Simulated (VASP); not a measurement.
Data:

```xyz
5
Lattice="2.0183 -3.4958 0.0000 2.0183 3.4958 0.0000 0.0000 0.0000 4.9181" Properties=species:S:1:pos:R:3 pbc="T T T"
Al     2.0183    -3.4958     0.0000
Al     2.0183     1.1653     3.1844
Al     2.0183    -1.1653     1.7337
Ni     2.0183     1.1653     0.7219
Ni     2.0183    -1.1653     4.1962
```

All values below come from PBE GGA with spin-orbit coupling, VASP's PBE PAW potentials (set 64) (plane waves; VASP). Run with 400 eV cut-off, 8×8×6 Γ-centred mesh, Gaussian smearing of 0.050 eV, potentials Al Ni.

**Question.** Estimate the energy per atom (σ→0).

**Answer.** 
| Item | Result |
|---|---|
| energy per atom (σ→0) | -5.052 eV/atom |

The compound is Al3Ni2 in the sg164 structure. It was relaxed first.
